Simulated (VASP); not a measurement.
# CO2 in VASP: a series of runs, part 2 of 2

VASP 6.6.1.

**4. Molecular dynamics, LDA**

File INCAR:

```
PREC = Accurate
ENCUT = 520
EDIFF = 1E-5
ISMEAR = -1
SIGMA = 0.05
LREAL = Auto
LASPH = True
NELM = 60
ALGO = Normal
ISIF = 2
LWAVE = False
LCHARG = False
IBRION = 0
NSW = 40
POTIM = 1.0
TEBEG = 500.0
TEEND = 500.0
ISYM = 0
NELMIN = 4
RANDOM_SEED = 653407 0 0
MDALGO = 3
LANGEVIN_GAMMA = 10 10
```

File KPOINTS:

```
regular mesh
0
Gamma
  1 1 1
```

File POSCAR:

```
CO2
1.0
    8.0824800000      0.0000000000      0.0000000000
    0.0000000000      8.0824800000      0.0000000000
    0.0000000000      0.0000000000      8.0824800000
C O
8 16
Direct
    0.7672945600      0.7550644000      0.6042417900
    0.2666026800      0.9172654600      0.1122628200
    0.6389757700      0.1246618700      0.8731310600
    0.7157342300      0.3921394800      0.5644917000
   -0.0394602300      0.0845618600      0.3649011000
    0.0899813800      0.6301385300      0.4561480400
    0.7049886800      0.4229357200      0.1213083800
    0.2028899000      0.2702487500      0.6853836100
    0.7746480800      0.7832504500      0.7464513000
    0.7557545100      0.7237012900      0.4652284500
    0.2704004000      0.9281663800      0.2551394400
    0.2936188100      0.9281086600     -0.0317343700
    0.6515203100      0.1043140200      1.0165076500
    0.6080949400      0.1306605400      0.7305366000
    0.8522581000      0.3399134800      0.5679108900
    0.5788919300      0.4312030300      0.5823347000
   -0.0351690700      0.1412018000      0.2330627200
   -0.0347189500      0.0163633900      0.4908512600
    0.0861212100      0.6530747800      0.5979541500
    0.0640334900      0.6384376000      0.3114596100
    0.7477309300      0.4777827400     -0.0022905700
    0.6542232700      0.3806682300      0.2538699300
    0.1544741600      0.2258085500      0.8130534300
    0.2628901400      0.3097275500      0.5598630300
```

Potentials or basis: VASP PAW LDA potentials, release 64 (C, O).

On the command line:

```bash
$ cat potpaw_LDA.64/C/POTCAR potpaw_LDA.64/O/POTCAR > POTCAR
$ mpirun -np 1 vasp_gam > vasp.out
```

OUTCAR:

```text
PREC = Accurate
   ENCUT = 520
   EDIFF = 1E-5
   ISMEAR = -1
   LREAL = Auto
   LASPH = True
   NELM = 60
   ISIF = 2
   IBRION = 0
   NSW = 40
   POTIM = 1.0
   TEBEG = 500.0
   ISYM = 0
   NELMIN = 4

 ion  position               nearest neighbor table
   1  0.767  0.755  0.604-  10 1.16   9 1.17
   2  0.267  0.917  0.112-  11 1.16  12 1.19
   3  0.639  0.125  0.873-  13 1.17  14 1.18
   4  0.716  0.392  0.564-  16 1.16  15 1.18
   5  0.961  0.085  0.365-  18 1.16  17 1.16
   6  0.090  0.630  0.456-  19 1.16  20 1.19
   7  0.705  0.423  0.121-  21 1.15  22 1.20
   8  0.203  0.270  0.685-  23 1.16  24 1.17
   9  0.775  0.783  0.746-   1 1.17
  10  0.756  0.724  0.465-   1 1.16
  11  0.270  0.928  0.255-   2 1.16
  12  0.294  0.928  0.968-   2 1.19
  13  0.652  0.104  0.017-   3 1.17
  14  0.608  0.131  0.731-   3 1.18
[... 8 lines left out ...]
  23  0.154  0.226  0.813-   8 1.16
  24  0.263  0.310  0.560-   8 1.17

IMPORTANT INFORMATION: All symmetrisations will be switched off!
NOSYMM: (Re-)initialisation of all symmetry stuff for point group C_1.

----------------------------------------------------------------------------------------

                                     Primitive cell

  volume of cell :     528.0000

  direct lattice vectors                    reciprocal lattice vectors
     8.082480000  0.000000000  0.000000000     0.123724401  0.000000000  0.000000000
     0.000000000  8.082480000  0.000000000     0.000000000  0.123724401  0.000000000
     0.000000000  0.000000000  8.082480000     0.000000000  0.000000000  0.123724401

  length of vectors
     8.082480000  8.082480000  8.082480000     0.123724401  0.123724401  0.123724401

  position of ions in fractional coordinates (direct lattice)
[... 143 lines left out ...]
  ext. energy  EPLUGINS =         0.00000000
  ---------------------------------------------------
  free energy    TOTEN  =      -196.95625930 eV

  energy without entropy =     -196.95625930  energy(sigma->0) =     -196.95625930

------------------------ aborting loop because EDIFF is reached ----------------------------------------

  FORCE on cell =-STRESS in cart. coord.  units (eV):
  Direction    XX          YY          ZZ          XY          YZ          ZX
  --------------------------------------------------------------------------------------
  -------------------------------------------------------------------------------------
  Total       -2.1163217     -0.6174136      0.1007301      0.3159113     -0.2414192     -0.8097605
  in kB       -6.4218232     -1.8734963      0.3056582      0.9586097     -0.7325688     -2.4571589
  external PRESSURE =      -2.6632204 kB  Pullay stress =       0.0000000 kB
[... 181 lines left out ...]
  ENERGY OF THE ELECTRON-ION-THERMOSTAT SYSTEM (eV)
  ---------------------------------------------------
% ion-electron   TOTEN  =      -196.893944  see above
  kinetic energy EKIN   =         1.491747
  kin. lattice  EKIN_LAT=         0.000000  (temperature  480.86 K)
  nose potential ES     =         0.000000
  nose kinetic   EPS    =         0.000000
  ---------------------------------------------------
  total energy   ETOTAL =      -195.402197 eV

[... ionic steps 4 to 37 ...]

--------------------------------------- Ionic step       38  -------------------------------------------

 number of electron     127.9999985 magnetization

------------------------ aborting loop because EDIFF is reached ----------------------------------------
[... 131 lines left out ...]
--------------------------------------- Ionic step       40  -------------------------------------------

 number of electron     127.9999984 magnetization

 Free energy of the ion-electron system (eV)
  ---------------------------------------------------
  ext. energy  EPLUGINS =         0.00000000
  ---------------------------------------------------
  free energy    TOTEN  =      -197.08249148 eV

  energy without entropy =     -197.08249148  energy(sigma->0) =     -197.08249148

 E-fermi :  -4.1542     XC(G=0):  -6.3906

 val. band max:       -5.4286151124   @ k =   0.0000   0.0000   0.0000
 cond. band min:       0.7795060257   @ k =   0.0000   0.0000   0.0000
 fundamental gap:      6.2081211381
 Fermi energy:        -4.1542366198

 k-point     1 :       0.0000    0.0000    0.0000
  band No.  band energies     occupation
      1     -26.3608      2.00000
      2     -26.1974      2.00000
      3     -26.0214      2.00000
      4     -25.9278      2.00000
      5     -25.8719      2.00000
      6     -25.7556      2.00000
[... 68 lines left out ...]
     75       2.5501      0.00000
     76       2.6071      0.00000
 [bands above 76 left out]

------------------------ aborting loop because EDIFF is reached ----------------------------------------

  FORCE on cell =-STRESS in cart. coord.  units (eV):
  Direction    XX          YY          ZZ          XY          YZ          ZX
  --------------------------------------------------------------------------------------
  -------------------------------------------------------------------------------------
  Total       -1.2379524      0.1696022      1.0089959     -0.5720490      2.3030477      2.0405176
  in kB       -3.7564759      0.5146456      3.0617242     -1.7358407      6.9884296      6.1918012
  external PRESSURE =      -0.0600354 kB  Pullay stress =       0.0000000 kB
[... 45 lines left out ...]
  ENERGY OF THE ELECTRON-ION-THERMOSTAT SYSTEM (eV)
  ---------------------------------------------------
% ion-electron   TOTEN  =      -197.082491  see above
  kinetic energy EKIN   =         1.381751
  kin. lattice  EKIN_LAT=         0.000000  (temperature  445.40 K)
  nose potential ES     =         0.000000
  nose kinetic   EPS    =         0.000000
  ---------------------------------------------------
  total energy   ETOTAL =      -195.700741 eV
```

Wall time 14 min (1 thread of Intel Xeon Platinum 8259CL at 2.50GHz (Skylake/Cascade Lake), shared host); peak memory 0.4 GiB.

The path:
| step | potential energy change (eV) | largest force (eV/Å) | pressure (GPa) | volume (Å³) | temperature (K) |
| --- | --- | --- | --- | --- | --- |
| 1 | 0.0000 | 4.6715 | -0.27 | 528.00 | 497 |
| 2 | 0.0002 | 3.2963 | -0.55 | 528.00 | 495 |
| 3 | 0.0623 | 3.8431 | -0.79 | 528.00 | 481 |
| 4 | 0.1472 | 4.0073 | -0.97 | 528.00 | 449 |
| 5 | 0.2116 | 4.1444 | -1.10 | 528.00 | 424 |
| 6 | 0.2384 | 5.6891 | -1.22 | 528.00 | 432 |
| 7 | 0.1819 | 6.3599 | -1.28 | 528.00 | 456 |
| 8 | 0.0962 | 6.0755 | -1.30 | 528.00 | 473 |
| 9 | 0.0077 | 4.7589 | -1.32 | 528.00 | 499 |
| 10 | -0.0869 | 3.9675 | -1.20 | 528.00 | 546 |
| 11 | -0.1463 | 3.9529 | -1.01 | 528.00 | 565 |
| 12 | -0.1547 | 4.1131 | -0.81 | 528.00 | 549 |
| 13 | -0.1469 | 6.1718 | -0.59 | 528.00 | 541 |
| 14 | -0.1695 | 6.8305 | -0.42 | 528.00 | 544 |
| 15 | -0.2123 | 6.1556 | -0.25 | 528.00 | 547 |
| 16 | -0.2546 | 4.2683 | -0.09 | 528.00 | 557 |
| 17 | -0.2600 | 4.1524 | 0.07 | 528.00 | 557 |
| 18 | -0.2117 | 4.8106 | 0.22 | 528.00 | 527 |
| 19 | -0.1388 | 4.4163 | 0.36 | 528.00 | 508 |
| 20 | -0.0739 | 6.0005 | 0.41 | 528.00 | 493 |
| 21 | -0.0338 | 6.5907 | 0.40 | 528.00 | 468 |
| 22 | -0.0342 | 5.9386 | 0.29 | 528.00 | 457 |
| 23 | -0.0406 | 4.1020 | 0.14 | 528.00 | 450 |
| 24 | -0.0302 | 4.6975 | -0.08 | 528.00 | 452 |
| 25 | 0.0111 | 4.9599 | -0.31 | 528.00 | 438 |
| 26 | 0.0884 | 4.8020 | -0.50 | 528.00 | 403 |
| 27 | 0.1433 | 6.5210 | -0.63 | 528.00 | 382 |
| 28 | 0.1516 | 6.9340 | -0.74 | 528.00 | 360 |
| 29 | 0.1310 | 5.6975 | -0.83 | 528.00 | 364 |
| 30 | 0.1011 | 5.4557 | -0.89 | 528.00 | 385 |
| 31 | 0.0514 | 6.7080 | -0.85 | 528.00 | 387 |
| 32 | 0.0056 | 6.0896 | -0.77 | 528.00 | 397 |
| 33 | -0.0103 | 5.4116 | -0.66 | 528.00 | 407 |
| 34 | -0.0078 | 7.0364 | -0.49 | 528.00 | 403 |
| 35 | -0.0196 | 7.0332 | -0.38 | 528.00 | 419 |
| 36 | -0.0656 | 5.4766 | -0.32 | 528.00 | 454 |
| 37 | -0.1118 | 6.5719 | -0.28 | 528.00 | 474 |
| 38 | -0.1529 | 7.0098 | -0.22 | 528.00 | 477 |
| 39 | -0.1484 | 6.4048 | -0.10 | 528.00 | 468 |
| 40 | -0.1262 | 5.6680 | -0.01 | 528.00 | 445 |

Caveat: the k points lie up to 0.78 Å⁻¹ apart.

**5. Overview**

```tsv
task	cell	pressure (GPa)	largest force (eV/Å)
single point	as given, atomic positions A	1.2	5.21
relaxation of the atoms	atoms relaxed, atomic positions B	-0.3	0.26
molecular dynamics	as given, atomic positions C	-	-
```

Alike in all rows: level LDA; potentials or basis VASP PAW LDA potentials, release 64 (C, O); no spin polarisation; k mesh 1 × 1 × 1; cutoff (eV) 520; smearing fermi-dirac 0.05 eV.

Caveats: all runs use coarse meshes; the atoms stand as in a frame of molecular dynamics (at least some runs); the relaxation stopped at a loose force limit of 0.3 eV/Å, so its end isn't a converged minimum (at least some runs).

Absolute energies hang on the potentials; compare differences alone.
